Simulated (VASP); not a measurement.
All values below come from vdW-DF-cx, VASP's PBE PAW potentials (set 64) (plane waves; VASP 6.6.1).

Input for VASP

### INCAR
```
AGGAC = 0.0
ALGO = Normal
EDIFF = 1E-7
ENCUT = 520
GGA = CX
ICHARG = 11
ISMEAR = 0
ISPIN = 2
LASPH = .TRUE.
LCHARG = .FALSE.
LMAXMIX = 6
LORBIT = 11
LREAL = .FALSE.
LUSE_VDW = .TRUE.
LWAVE = .FALSE.
MAGMOM = 2.8 0.3
NELM = 100
PREC = Accurate
SIGMA = 0.05
SYSTEM = FePt
```

File POSCAR:
```
FePt
7.4494780
  0.3616807800   0.0000000000   0.0000000000
  0.0000000000   0.3616807800   0.0000000000
  0.0000000000   0.0000000000   0.4999999860
Fe Pt
1 1
direct
  0.0000000000   0.0000000000   0.0000000000
  0.5000000000   0.5000000000   0.5000000000
```

KPOINTS:
```
k-points along high-symmetry lines
10
Line-mode
Reciprocal
  0.000000   0.000000   0.000000 ! GAMMA
  0.000000   0.500000   0.000000 ! X

  0.000000   0.500000   0.000000 ! X
  0.500000   0.500000   0.000000 ! M

  0.500000   0.500000   0.000000 ! M
  0.000000   0.000000   0.000000 ! GAMMA

  0.000000   0.000000   0.000000 ! GAMMA
  0.000000   0.000000   0.500000 ! Z

  0.000000   0.000000   0.500000 ! Z
  0.000000   0.500000   0.500000 ! R

  0.000000   0.500000   0.500000 ! R
  0.500000   0.500000   0.500000 ! A

  0.500000   0.500000   0.500000 ! A
  0.000000   0.000000   0.500000 ! Z

  0.000000   0.500000   0.000000 ! X
  0.000000   0.500000   0.500000 ! R

  0.500000   0.500000   0.000000 ! M
  0.500000   0.500000   0.500000 ! A
```

POTCAR, in this order: Fe Pt (PBE.64 set). Program: vasp_std. Read from the step before: CHGCAR.

The resulting files:

File OSZICAR:
```
       N       E                     dE             d eps       ncg     rms          rms(c)
DAV:   1     0.966664218045E+02    0.96666E+02   -0.88599E+03  5584   0.134E+03
DAV:   2    -0.652075293670E+01   -0.10319E+03   -0.92590E+02  5610   0.256E+02
DAV:   3    -0.954785837598E+01   -0.30271E+01   -0.29614E+01  6758   0.531E+01
DAV:   4    -0.958051949469E+01   -0.32661E-01   -0.32637E-01  6574   0.468E+00
DAV:   5    -0.958147587740E+01   -0.95638E-03   -0.95633E-03  7097   0.871E-01
DAV:   6    -0.958152229918E+01   -0.46422E-04   -0.46423E-04  7293   0.151E-01
DAV:   7    -0.958152392918E+01   -0.16300E-05   -0.16297E-05  7126   0.278E-02
DAV:   8    -0.958152401559E+01   -0.86410E-07   -0.86099E-07  5985   0.498E-03
   1 F= -.95815240E+01 E0= -.95806032E+01  d E =-.184163E-02  mag=     3.1767
```

OUTCAR:
```



 magnetization (x)

# of ion       s       p       d       tot
------------------------------------------
    1        0.008   0.006   2.873   2.887
    2       -0.016  -0.041   0.436   0.379
--------------------------------------------------
tot         -0.008  -0.035   3.310   3.267
```
(Selected blocks of OUTCAR.)

### OUTCAR
```
 val. band max:        9.1282447858   @ k =   0.0000   0.5000   0.1111

 cond. band min:       9.1318054899   @ k =   0.2222   0.2222   0.5000



 spin component 1

 k-point     1 :       0.0000    0.0000    0.0000
  band No.  band energies     occupation
      1      -0.9457      1.00000
      2       2.3512      1.00000
      3       2.4978      1.00000
      4       5.4183      1.00000
      5       5.4183      1.00000
      6       5.9082      1.00000
      7       6.8717      1.00000
      8       6.9778      1.00000
      9       8.3965      1.00000
     10       8.5434      1.00000
     11       8.5434      1.00000
     12      10.9543      0.00000
     13      18.6276      0.00000
     14      20.7783      0.00000
     15      20.7783      0.00000

 k-point     2 :       0.0000    0.0556    0.0000
  band No.  band energies     occupation
      1      -0.8623      1.00000
      2       2.3994      1.00000
      3       2.5527      1.00000
      4       5.3805      1.00000
      5       5.4422      1.00000
      6       5.9315      1.00000
      7       6.8502      1.00000
      8       6.9769      1.00000
      9       8.2377      1.00000
     10       8.3190      1.00000
     11       8.5218      1.00000
     12      11.3386      0.00000
     13      18.5688      0.00000
     14      20.3344      0.00000
     15      20.9341      0.00000

 k-point     3 :       0.0000    0.1111    0.0000
  band No.  band energies     occupation
      1      -0.6178      1.00000
      2       2.5183      1.00000
      3       2.7368      1.00000
      4       5.2689      1.00000
      5       5.5133      1.00000
      6       5.9926      1.00000
      7       6.7887      1.00000
      8       6.9828      1.00000
      9       7.6287      1.00000
     10       8.1042      1.00000
     11       8.4574      1.00000
     12      12.1858      0.00000
     13      18.2544      0.00000
     14      19.4508      0.00000
...
```

The density is held fixed in this step, so its total energy and stress have no physical meaning. The moments and occupations are summed over the k-points of the path alone, so they only roughly stand for the crystal's. FePt is a metal: the printed band edges are merely the highest filled and lowest empty levels on this path, not the edges of a gap. Unless said otherwise, spin-orbit coupling is left out, though it shifts the bands of the heavy elements here.

The compound is FePt in the L1_0 structure. It was relaxed first.
